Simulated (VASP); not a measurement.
# PrScO in VASP: further runs

Runs on PrScO. Level: PBE. Tasks: relaxation of cell and atoms.

Everything below comes from runs of VASP 6.6.1. Logs are shortened: lines on timing, memory, paths and dates and some standing lists are left out, and cuts for length are marked.

**1. The cell of the first run**

It takes space group P-6m2 (No. 187, hexagonal). Conventional cell: a = 4.306 Å, b = 4.306 Å, c = 4.011 Å, α = 90.00°, β = 90.00°, γ = 120.00°. Pr (site symmetry -6m2) has 2 O at 2.01 Å and 3 Sc at 2.49 Å within 2.7 Å. Within 3.3 Å of Sc (site symmetry -6m2) lie 3 Pr at 2.49 Å and 6 O at 3.19 Å. O (site symmetry -6m2) has 2 Pr at 2.01 Å within 2.7 Å.

The cell was generated, and may not be a known phase.

**2. Relaxation of cell and atoms, PBE**

Contents of INCAR:

```
  PREC = Accurate
  ENCUT = 600
  EDIFF = 1E-7
  ISMEAR = 0
  SIGMA = 0.2
  LREAL = False
  LASPH = True
  NELM = 200
  ALGO = Normal
  ISIF = 3
  LWAVE = False
  LCHARG = False
  GGA = PE
  IBRION = 2
  NSW = 36
  EDIFFG = -0.08
  GGA_COMPAT = False
  NELMIN = 4
  LMAXMIX = 6
```

Contents of KPOINTS:

```
Automatic mesh
0
Gamma
  5 5 5
```

Contents of POSCAR:

```
PrScO
1.0
    4.3062689600      0.0000000000      0.0000000000
   -2.1531344800      3.7293383100      0.0000000000
    0.0000000000      0.0000000000      4.0107043200
Pr Sc O
1 1 1
Direct
    0.0000000000      0.0000000000      0.0000000000
    0.6666666700      0.3333333300      0.0000000000
    0.0000000000      0.0000000000      0.5000000000
```

Potentials or basis: VASP PAW PBE potentials, release 64 (Pr_3, Sc_sv, O), 4f in core.

Started as:

```bash
$ cat potpaw_PBE.64/Pr_3/POTCAR potpaw_PBE.64/Sc_sv/POTCAR potpaw_PBE.64/O/POTCAR > POTCAR
$ mpirun -np 1 vasp_std > vasp.out
```

OUTCAR:

```text
PREC = Accurate
   ENCUT = 600
   EDIFF = 1E-7
   ISMEAR = 0
   LREAL = False
   LASPH = True
   NELM = 200
   ISIF = 3
   GGA = PE
   IBRION = 2
   NSW = 36
   EDIFFG = -0.08
   NELMIN = 4

 ion  position               nearest neighbor table
   1  0.000  0.000  0.000-   3 2.01   3 2.01   2 2.49   2 2.49   2 2.49
   2  0.667  0.333  0.000-   1 2.49   1 2.49   1 2.49
   3  0.000  0.000  0.500-   1 2.01   1 2.01

  LATTYP: Found a hexagonal cell.
 ALAT       =     4.3062689600
 C/A-ratio  =     0.9313641013

  Lattice vectors:

 A1 = (   4.3062689600,   0.0000000000,   0.0000000000)
 A2 = (  -2.1531344800,   3.7293383100,   0.0000000000)
 A3 = (   0.0000000000,   0.0000000000,   4.0107043200)

Analysis of symmetry for initial positions (statically):
=====================================================================
 Subroutine PRICEL returns:
 Original cell was already a primitive cell.

 Routine SETGRP: Setting up the symmetry group for a
 hexagonal supercell.

 Subroutine GETGRP returns: Found 12 space group operations
 (whereof 12 operations were pure point group operations)
 out of a pool of 24 trial point group operations.

The static configuration has the point symmetry D_3h.

Analysis of symmetry for dynamics (positions and initial velocities):
=====================================================================
 Subroutine PRICEL returns:
 Original cell was already a primitive cell.

 Routine SETGRP: Setting up the symmetry group for a
 hexagonal supercell.

 Subroutine GETGRP returns: Found 12 space group operations
 (whereof 12 operations were pure point group operations)
 out of a pool of 24 trial point group operations.

The dynamic configuration has the point symmetry D_3h.

 Subroutine INISYM returns: Found 12 space group operations
 (whereof 12 operations are pure point group operations),
 and found     1 'primitive' translations

----------------------------------------------------------------------------------------

                                     Primitive cell

  volume of cell :      64.4100

  direct lattice vectors                    reciprocal lattice vectors
     4.306268960  0.000000000  0.000000000     0.232219587  0.134072041  0.000000000
    -2.153134480  3.729338310  0.000000000     0.000000000  0.268144083  0.000000000
     0.000000000  0.000000000  4.010704320     0.000000000  0.000000000  0.249332766

  length of vectors
     4.306268960  4.306268956  4.010704320     0.268144082  0.268144083  0.249332766

  position of ions in fractional coordinates (direct lattice)
     0.000000000  0.000000000  0.000000000
     0.666666670  0.333333330  0.000000000
     0.000000000  0.000000000  0.500000000

  ion indices of the primitive-cell ions
   primitive index   ion index
                 1           1
                 2           2
                 3           3

----------------------------------------------------------------------------------------

 KPOINTS: Automatic mesh

Automatic generation of k-mesh.
 Grid dimensions read from file:
 generate k-points for:    5    5    5

 Generating k-lattice:

  Cartesian coordinates                     Fractional coordinates (reciprocal lattice)
     0.046443917  0.026814408  0.000000000     0.200000000  0.000000000  0.000000000
     0.000000000  0.053628817  0.000000000     0.000000000  0.200000000  0.000000000
     0.000000000  0.000000000  0.049866553     0.000000000  0.000000000  0.200000000

  Length of vectors
     0.053628816  0.053628817  0.049866553

  Shift w.r.t. Gamma in fractional coordinates (k-lattice)
     0.000000000  0.000000000  0.000000000

 Subroutine IBZKPT returns following result:
 ===========================================

 Found     15 irreducible k-points:

 Following reciprocal coordinates:
            Coordinates               Weight
  0.000000  0.000000  0.000000      1.000000
  0.200000  0.000000  0.000000      6.000000
  0.400000  0.000000  0.000000      6.000000
  0.200000  0.200000  0.000000      6.000000
  0.400000  0.200000  0.000000      6.000000
  0.000000  0.000000  0.200000      2.000000
  0.200000  0.000000  0.200000     12.000000
  0.400000  0.000000  0.200000     12.000000
  0.200000  0.200000  0.200000     12.000000
  0.400000  0.200000  0.200000     12.000000
  0.000000  0.000000  0.400000      2.000000
  0.200000  0.000000  0.400000     12.000000
  0.400000  0.000000  0.400000     12.000000
  0.200000  0.200000  0.400000     12.000000
  0.400000  0.200000  0.400000     12.000000
   k-points           NKPTS =     15   k-points in BZ     NKDIM =     15   number of bands    NBANDS=     18
   number of dos      NEDOS =    301   number of ions     NIONS =      3
   total plane-waves  NPLWV =  41472
   dimension x,y,z NGX =    36 NGY =   36 NGZ =   32
   dimension x,y,z NGXF=    72 NGYF=   72 NGZF=   64
   ions per type =               1   1   1
   NGX,Y,Z   is equivalent  to a cutoff of  13.90, 13.90, 13.26 a.u.
   NGXF,Y,Z  is equivalent  to a cutoff of  27.80, 27.80, 26.53 a.u.
 SYSTEM =  unknown system
   PREC   = accura    normal or accurate (medium, high low for compatibility)
   ISTART =      0    job   : 0-new  1-cont  2-samecut
   ICHARG =      2    charge: 1-file 2-atom 10-const
   ISPIN  =      1    spin polarized calculation?
   LNONCOLLINEAR =      F non collinear calculations
   LSORBIT =      F    spin-orbit coupling
   LASPH  =      T    aspherical Exc in radial PAW
   ENCUT  =  600.0 eV  44.10 Ry    6.64 a.u.   8.60  8.60  8.01*2*pi/ulx,y,z
   NELM   =    200;   NELMIN=  4; NELMDL= -5     # of ELM steps
   EDIFF  = 0.1E-06   stopping-criterion for ELM
   LREAL  =      F    real-space projection
   EDIFFG = -.8E-01   stopping-criterion for IOM
   NSW    =     36    number of steps for IOM
   IBRION =      2    ionic relax: 0-MD 1-quasi-New 2-CG
   NFREE  =      1    steps in history (QN), initial steepest desc. (CG)
   ISIF   =      3    stress and relaxation
   ISYM   =      2    0-nonsym 1-usesym 2-fastsym
   POTIM  = 0.5000    time-step for ionic-motion
   TEBEG  =    0.0;   TEEND  =   0.0 temperature during run
   PSTRESS=    0.0 pullay stress
   NELECT =      28.0000    total number of electrons
   NUPDOWN=      -1.0000    fix difference up-down
   EMIN   =  10.00;   EMAX   =-10.00  energy-range for DOS
   EFERMI =   0.00;   METHOD = LEGACY
   ISMEAR =     0;   SIGMA  =   0.20  broadening in eV -4-tet -1-fermi 0-gaus
   EFERMI_NEDOS =   21; number of points for ismear=-14 and -15
   IALGO  =     38    algorithm
   IMIX   =      4    mixing-type and parameters
     AMIX     =   0.40;   BMIX     =  1.00
     AMIX_MAG =   1.60;   BMIX_MAG =  1.00
  volume/ion in A,a.u.               =      21.47       144.89
  Fermi-wavevector in a.u.,A,eV,Ry     =   1.240156  2.343555 20.925582  1.537987
  Thomas-Fermi vector in A             =   2.374609
   LORBIT       =      0    0 simple, 1 ext, 2 COOP (PROOUT), +10 PAW based schemes
   GGA     = PE    functional components
   LHFCALC =     F    Hartree Fock is set to
   AEXX    =    0.0000 exact exchange contribution
   IVDW    =     0    specifies the selected vdW correction
   LEPSILON=     F    determine dielectric tensor
   LRPA    =     F    only Hartree local field effects (RPA)
 conjugate gradient relaxation of ions
 non-spin polarized calculation
 Gauss-broadening in eV      SIGMA  =   0.20
  energy-cutoff  :      600.00
  volume of cell :       64.41
 maximum number of plane-waves:      2176
 NGX is ok and might be reduce to    36
   NGX = 17   NGY = 17   NGZ = 17

--------------------------------------- Ionic step        1  -------------------------------------------

 number of electron      28.0000001 magnetization

 Free energy of the ion-electron system (eV)
  ---------------------------------------------------
  ext. energy  EPLUGINS =         0.00000000
  ---------------------------------------------------
  free energy    TOTEN  =       -12.38400722 eV

  energy without entropy =      -12.30967035  energy(sigma->0) =      -12.34683878

 E-fermi :   3.9877     XC(G=0):  -9.6302

 val. band max:        3.9300546761   @ k =   0.4000   0.2000   0.2000
 cond. band min:       3.9889290543   @ k =   0.2000   0.0000   0.0000
 fundamental gap:      0.0588743782
 Fermi energy:         3.9876686453

 k-point     1 :       0.0000    0.0000    0.0000
  band No.  band energies     occupation
      1     -46.0311      2.00000
      2     -31.9798      2.00000
      3     -24.9313      2.00000
      4     -24.9313      2.00000
      5     -24.9103      2.00000
      6     -14.9438      2.00000
[... 10 lines left out ...]
     17       4.7876      0.00000
     18       4.7876      0.00000
[... 396 lines left out ...]
  FREE ENERGIE OF THE ION-ELECTRON SYSTEM (eV)
  ---------------------------------------------------
  free  energy   TOTEN  =       -14.5005432931 eV

  energy  without entropy=      -14.4115228547  energy(sigma->0) =      -14.45603307

[... ionic steps 4 to 8 ...]

--------------------------------------- Ionic step        9  -------------------------------------------

 number of electron      27.9999999 magnetization

------------------------ aborting loop because EDIFF is reached ----------------------------------------

  FORCE on cell =-STRESS in cart. coord.  units (eV):
  Direction    XX          YY          ZZ          XY          YZ          ZX
  --------------------------------------------------------------------------------------
  -------------------------------------------------------------------------------------
  Total        0.1337759      0.1337759      1.0677233     -0.0000000      0.0000000     -0.0000000
  in kB        1.8349450      1.8349450     14.6454898     -0.0000000      0.0000000     -0.0000000
  external PRESSURE =       6.1051266 kB  Pullay stress =       0.0000000 kB
[... 59 lines left out ...]
  energy  without entropy=      -15.7907108037  energy(sigma->0) =      -15.84376724

--------------------------------------- Ionic step       11  -------------------------------------------

 number of electron      28.0000002 magnetization

 Free energy of the ion-electron system (eV)
  ---------------------------------------------------
  ext. energy  EPLUGINS =         0.00000000
  ---------------------------------------------------
  free energy    TOTEN  =       -15.90737612 eV

  energy without entropy =      -15.80285779  energy(sigma->0) =      -15.85511696

 E-fermi :   0.7323     XC(G=0):  -7.2772

 val. band max:        0.7075192950   @ k =   0.4000   0.2000   0.0000
 cond. band min:       0.7450796943   @ k =   0.2000   0.0000   0.0000
 fundamental gap:      0.0375603993
 Fermi energy:         0.7322917990

 k-point     1 :       0.0000    0.0000    0.0000
  band No.  band energies     occupation
      1     -50.0544      2.00000
      2     -35.1568      2.00000
      3     -28.9556      2.00000
      4     -28.5717      2.00000
      5     -28.5717      2.00000
      6     -17.3474      2.00000
[... 10 lines left out ...]
     17       1.4053      0.00000
     18       1.4053      0.00000
[... 322 lines left out ...]
  FREE ENERGIE OF THE ION-ELECTRON SYSTEM (eV)
  ---------------------------------------------------
  free  energy   TOTEN  =       -15.9073761157 eV

  energy  without entropy=      -15.8028577946  energy(sigma->0) =      -15.85511696

 reached required accuracy - stopping structural energy minimisation
```

Wall time 3.7 min (1 thread of Intel Xeon Platinum 8488C (Sapphire Rapids), shared host); peak memory 0.22 GiB.

What came out:

- Free energy: -15.9074 eV
- Relaxed volume: 39.42 Å³/atom
- Relaxed cell: a = 5.539 Å, b = 5.539 Å, c = 4.450 Å, α = 90.00°, β = 90.00°, γ = 120.00°
- Space group after relaxing (to 0.1 Å): P-6m2 (No. 187)
- Energy gained by relaxing: 1174.5 meV/atom
- Ionic steps: 11
- Pressure after relaxing: 0.0 GPa
- Band gap on the k mesh: zero (bands 14 and 15 overlap by 0.46 eV)

Step by step:
```
step  energy change (eV)  largest force (eV/Å)  pressure (GPa)  volume (Å³)
   1              0.0000                0.0000           35.57        64.41
   2             -0.7582                0.0000           -4.33       118.46
   3             -2.1165                0.0000            2.90        87.43
   4             -2.1280                0.0000            3.83        85.79
   5             -2.1281                0.0000            4.58        84.62
   6             -3.1665                0.0000            2.85       100.04
   7             -3.4563                0.0000            0.10       124.65
   8             -3.5185                0.0000            0.53       117.74
   9             -3.5197                0.0000            0.61       116.81
  10             -3.5128                0.0000           -1.01       120.75
  11             -3.5234                0.0000           -0.02       118.25
```

Final structure:
```
Pr Sc O
1.0
     5.53896    0.00000    0.00000
    -2.76948    4.79688    0.00000
     0.00000    0.00000    4.45047
Pr Sc O
1 1 1
Direct
  0.00000 0.00000 0.00000
  0.66667 0.33333 0.00000
  0.00000 0.00000 0.50000
```

Levels at points of the mesh, in eV from the Fermi level:
```tsv
k point	band 11	band 12	band 13	band 14	band 15	band 16	band 17	band 18
(0.00, 0.00, 0.00)	-2.12	-2.12	-0.70	-0.08	0.58	0.58	0.67	0.67
```

Caveat: the volume moved by over 15 % at a fixed basis, so the end points are rough; the highest band is partly filled, so the run has too few bands; spin-orbit coupling is left out, which moves the levels of the heavy elements; the 4f electrons are frozen in the core, so they carry no moment and show no levels; the run has no spin polarisation.

**3. Relaxation of cell and atoms, PBE**

This run uses another cell than the first one, of 21.00 Å³/atom.

Contents of INCAR:

```
SYSTEM = PrScO
ALGO     = Normal         ! electronic algorithm
EDIFF    = 1E-7           ! SCF threshold, eV
EDIFFG   = -0.01          ! ionic threshold
ENCUT    = 600            ! plane-wave cutoff, eV
GGA      = PE             ! functional
GGA_COMPAT= .FALSE.      
IBRION   = 2              ! ionic algorithm
ISIF     = 3              ! what is computed and relaxed
ISMEAR   = 0              ! smearing method
LASPH    = .TRUE.         ! aspherical terms in the spheres
LCHARG   = .FALSE.        ! write CHGCAR
LMAXMIX  = 6              ! l up to which the mixer works
LREAL    = .FALSE.        ! projectors in reciprocal space
LWAVE    = .FALSE.        ! write WAVECAR
NELM     = 200            ! most SCF steps
NELMIN   = 4            
NSW      = 100            ! ionic steps
PREC     = Accurate       ! precision mode
SIGMA    = 0.1            ! smearing width, eV
```

Contents of KPOINTS:

```
k-points
0
G
  6 12 12
  0 0 0
```

Contents of POSCAR:

```
PrScO
1.0
    5.6846462153      0.0000000000      0.0000000000
    0.0000000000      1.7650257120      3.1398974462
    0.0000000000     -1.7650257120      3.1398974462
Pr Sc O
1 1 1
Direct
    0.0000000000      0.0387917818      0.0387917818
    0.5000000000      0.7115819002      0.7115819002
    0.5000000000      0.0413315429      0.0413315429
```

Potentials or basis: VASP PAW PBE potentials, release 64 (Pr_3, Sc_sv, O), 4f in core.

Started as:

```bash
$ cat potpaw_PBE.64/Pr_3/POTCAR potpaw_PBE.64/Sc_sv/POTCAR potpaw_PBE.64/O/POTCAR > POTCAR
$ mpirun -np 1 vasp_std > vasp.out
```

It took 13 min on 1 thread of Intel Xeon 6975P-C (Granite Rapids), shared host; peak memory 0.41 GiB.

It converged, with:

* Free energy: -21.6016 eV
* Relaxed volume: 21.19 Å³/atom
* Relaxed cell: a = 5.715 Å, b = 3.584 Å, c = 3.584 Å, α = 60.02°, β = 90.00°, γ = 90.00°
* Space group after relaxing (to 0.1 Å): P-6m2 (No. 187)
* Energy gained by relaxing: 1.4 meV/atom
* Ionic steps: 11
* Pressure after relaxing: 0.0 GPa
* Largest force after relaxing: 0.008 eV/Å
* Band gap on the k mesh: zero (bands 14 and 15 overlap by 0.92 eV)

Forces in eV/Å, atoms in the order of the input:
```
Pr   0.000  0.000  0.008
Sc   0.000  0.000 -0.004
O    0.000  0.000 -0.004
```

The path:
```tsv
step	energy change (eV)	largest force (eV/Å)	pressure (GPa)	volume (Å³)
1	0.0000	0.0106	0.59	63.01
2	-0.0020	0.0619	-0.26	63.72
3	-0.0020	0.0598	-0.22	63.68
4	-0.0031	0.0636	-0.11	63.66
5	-0.0036	0.0683	0.01	63.64
6	-0.0039	0.0337	-0.02	63.65
7	-0.0039	0.0411	-0.04	63.66
8	-0.0041	0.0283	-0.01	63.61
9	-0.0042	0.0138	0.04	63.52
10	-0.0042	0.0157	0.03	63.54
11	-0.0043	0.0076	0.00	63.58
```

Final structure:
```yaml
crystal:
  lattice:
    - [5.71520, 0.00000, 0.00000]
    - [0.00000, 1.79242, 3.10330]
    - [0.00000, -1.79242, 3.10330]
  atoms:
    - { symbol: Pr, position: [0.00000, 0.04136, 0.04136] }
    - { symbol: Sc, position: [0.50000, 0.70849, 0.70849] }
    - { symbol: O, position: [0.50000, 0.04186, 0.04186] }
```

Levels at points of the mesh, in eV from the Fermi level:
| k point | band 12 | band 13 | band 14 | band 15 | band 16 | band 17 |
| --- | --- | --- | --- | --- | --- | --- |
| (0.00, 0.00, 0.00) | -4.82 | -3.26 | 0.46 | 1.75 | 1.75 | 1.83 |
| (0.50, 0.00, 0.00) | -5.67 | -2.33 | -0.40 | 1.21 | 1.22 | 2.16 |
| (0.00, 0.50, 0.00) | -4.83 | -1.67 | -1.11 | 0.51 | 0.90 | 1.92 |
| (0.50, 0.50, 0.00) | -4.87 | -1.36 | -1.27 | 1.30 | 1.36 | 1.67 |
| (0.00, 0.50, 0.50) | -4.83 | -1.67 | -1.11 | 0.51 | 0.90 | 1.92 |
| (0.50, 0.50, 0.50) | -4.87 | -1.36 | -1.27 | 1.30 | 1.36 | 1.67 |

Caveat: spin-orbit coupling is left out, which moves the levels of the heavy elements; the 4f electrons are frozen in the core, so they carry no moment and show no levels; the run has no spin polarisation. Spin polarisation is off, so any magnetic state and its effect on volume and gap are missing.

The gap in the log of VASP goes by the Fermi energy; the results here count the filled bands.